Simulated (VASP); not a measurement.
Calculation: rev-vdW-DF2, VASP's PBE PAW potentials (set 64) (plane waves; VASP).

Input for VASP

**KPOINTS**
```
Automatic mesh
0
G
  9 9 6
```

### INCAR
```
! general
SYSTEM   = MnSb
PREC     = Accurate
ENCUT    = 520
LREAL    = .FALSE.
LASPH    = .TRUE.

! electronic loop
EDIFF    = 1E-7
NELM     = 100
ALGO     = Normal
LMAXMIX  = 4

! smearing
ISMEAR   = 1
SIGMA    = 0.1

! functional
GGA      = MK
LUSE_VDW = .TRUE.
AGGAC    = 0.0
PARAM1   = 0.1234568
PARAM2   = 0.7114
ZAB_VDW  = -1.8867

! spin
ISPIN    = 2
MAGMOM   = 2*2.9 2*-0.1

! ions
IBRION   = 2
NSW      = 30
ISIF     = 4
EDIFFG   = -0.01

! output
LWAVE    = .FALSE.
LCHARG   = .FALSE.
LORBIT   = 10
```

POSCAR:
```
MnSb
1.0
  2.0526499536  -3.5552940873   0.0000000000
  2.0526499536   3.5552940873   0.0000000000
  0.0000000000   0.0000000000   5.6088304110
Mn Sb
2 2
Cartesian
  2.0526499536  -3.5552940873   2.8044152055
  2.0526499536  -3.5552940873   5.6088304110
  2.0526499536   1.1851003993   1.4022076027
  2.0526499536  -1.1851003993   4.2066228082
```

POTCAR, in this order: Mn_pv Sb (PBE.64 set). Program: vasp_std.

Output

**OSZICAR**
```
       N       E                     dE             d eps       ncg     rms          rms(c)
DAV:   1     0.314452640254E+03    0.31445E+03   -0.19079E+04  5504   0.143E+03
DAV:   2    -0.197429807346E+01   -0.31643E+03   -0.30623E+03  4965   0.388E+02
DAV:   3    -0.185668211196E+02   -0.16593E+02   -0.16050E+02  5971   0.959E+01
DAV:   4    -0.189454441903E+02   -0.37862E+00   -0.37724E+00  5232   0.138E+01
DAV:   5    -0.189528356357E+02   -0.73914E-02   -0.73903E-02  5735   0.233E+00    0.145E+01
DAV:   6    -0.208117142232E+02   -0.18589E+01   -0.36070E+01  5128   0.584E+01    0.207E+01
DAV:   7    -0.170553480092E+02    0.37564E+01   -0.14906E+01  4995   0.414E+01    0.592E+00
DAV:   8    -0.171664303154E+02   -0.11108E+00   -0.79812E-01  4958   0.475E+00    0.303E+00
DAV:   9    -0.171663136241E+02    0.11669E-03   -0.20337E-01  5261   0.364E+00    0.133E+00
DAV:  10    -0.171694901973E+02   -0.31766E-02   -0.17596E-02  5030   0.884E-01    0.845E-01
DAV:  11    -0.171707080372E+02   -0.12178E-02   -0.19891E-03  5557   0.396E-01    0.442E-01
DAV:  12    -0.171709291989E+02   -0.22116E-03   -0.13069E-03  5600   0.322E-01    0.188E-01
DAV:  13    -0.171708917182E+02    0.37481E-04   -0.17493E-04  5205   0.975E-02    0.136E-01
DAV:  14    -0.171709409051E+02   -0.49187E-04   -0.15785E-04  5373   0.108E-01    0.374E-02
DAV:  15    -0.171709399415E+02    0.96358E-06   -0.91085E-06  4917   0.225E-02    0.137E-02
DAV:  16    -0.171709394199E+02    0.52154E-06   -0.65610E-07  5079   0.639E-03    0.199E-03
DAV:  17    -0.171709394962E+02   -0.76231E-07   -0.10558E-07  2514   0.234E-03
   1 F= -.17170939E+02 E0= -.17171487E+02  d E =-.171709E+02  mag=     6.3038
```

OUTCAR:
```
------------------------ aborting loop because EDIFF is reached ----------------------------------------
  FORCE on cell =-STRESS in cart. coord.  units (eV):
  Direction    XX          YY          ZZ          XY          YZ          ZX
  --------------------------------------------------------------------------------------
  Total       -1.3713834     -1.3713835     -1.3305944      0.0000000      0.0000000      0.0000000
  in kB      -26.8396438    -26.8396450    -26.0413538      0.0000000      0.0000000      0.0000000
  external PRESSURE =     -26.5735475 kB  Pullay stress =       0.0000000 kB
  volume of cell :       81.86
      direct lattice vectors                 reciprocal lattice vectors
     2.052649954 -3.555294087  0.000000000     0.243587563 -0.140635342  0.000000000
     2.052649954  3.555294087  0.000000000     0.243587563  0.140635342  0.000000000
     0.000000000  0.000000000  5.608830411     0.000000000  0.000000000  0.178290290
 POSITION                                       TOTAL-FORCE (eV/Angst)
 -----------------------------------------------------------------------------------
      0.00000      0.00000      2.80442        -0.000000     -0.000000      0.000000
      0.00000      0.00000      0.00000        -0.000000     -0.000000      0.000000
      2.05265      1.18510      1.40221         0.000000     -0.000000      0.000000
      2.05265     -1.18510      4.20662         0.000000      0.000000     -0.000000
 -----------------------------------------------------------------------------------
    total drift:                               -0.000000     -0.000000      0.000000
  FREE ENERGIE OF THE ION-ELECTRON SYSTEM (eV)
  ---------------------------------------------------
  free  energy   TOTEN  =       -17.1709394962 eV

  energy  without entropy=      -17.1725825793  energy(sigma->0) =      -17.17148719

 total charge

# of ion       s       p       d       tot
------------------------------------------
    1        0.286   6.228   5.093  11.606
    2        0.286   6.228   5.093  11.606
    3        1.141   1.284   0.047   2.473
    4        1.141   1.284   0.047   2.473
--------------------------------------------------
tot          2.854  15.024  10.281  28.158

 magnetization (x)

# of ion       s       p       d       tot
------------------------------------------
    1        0.031   0.025   3.120   3.175
    2        0.031   0.025   3.120   3.175
    3        0.005  -0.126   0.006  -0.115
    4        0.005  -0.126   0.006  -0.115
--------------------------------------------------
tot          0.072  -0.203   6.252   6.121

 reached required accuracy - stopping structural energy minimisation
```
(Selected blocks of OUTCAR.)

The compound is MnSb in the NiAs type structure. This cell is one point of a volume scan, at 1.06 of the reference volume.
